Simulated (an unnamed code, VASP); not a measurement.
## Two plane-wave programs on Hf2NF2

```
Hf N F
1.0
     3.08458    0.00000    0.00000
    -1.54229    2.67133    0.00000
     0.00000    0.00000   34.00000
Hf N F
2 1 2
Direct
  0.33333 0.66667 0.53986
  0.66667 0.33333 0.46014
  0.00000 0.00000 0.50000
  0.00000 0.00000 0.58164
  0.00000 0.00000 0.41836
```

The cell was built by a generator and needn't be a form met in nature.

Alike in both runs: functional PBE; dispersion D3(BJ); k mesh 15 × 15 × 1; occupations gaussian, width 0.1 eV; no spin polarisation.

The unnamed code relaxed the structure, and its values are those at the end. VASP's run is a single point on that final structure, the one shown.

```csv
,VASP,unnamed code
version,VASP 6.6.1,unnamed code
potentials or method,"VASP PAW PBE potentials, release 64 (Hf_pv, N, F)","scalar-relativistic, plane waves, PAW"
plane-wave cutoff (eV),520,420
valence electrons in the cell,39,71
```

The unnamed code gave:

* gap on the k mesh at the Fermi level (eV): none
* rms of the force components (eV/Å): 0.001
* work function, face that differs most (eV): 3.97

What did VASP give for the same quantities?

gap on the k mesh at the Fermi level (eV): none; rms of the force components (eV/Å): 0.055; work function, face that differs most (eV): 4.01.

A gap of «none» marks a metal or a gap that the smearing closes. With one functional, cell and mesh, what is left measures potentials, basis and numerics. The two sets of potentials don't hold the same shells in valence.

Caveats: an odd number of electrons without spin polarisation forces a metal; a magnetic or distorted state may lie lower. Spin-orbit coupling is left out, which matters for the levels of Hf.
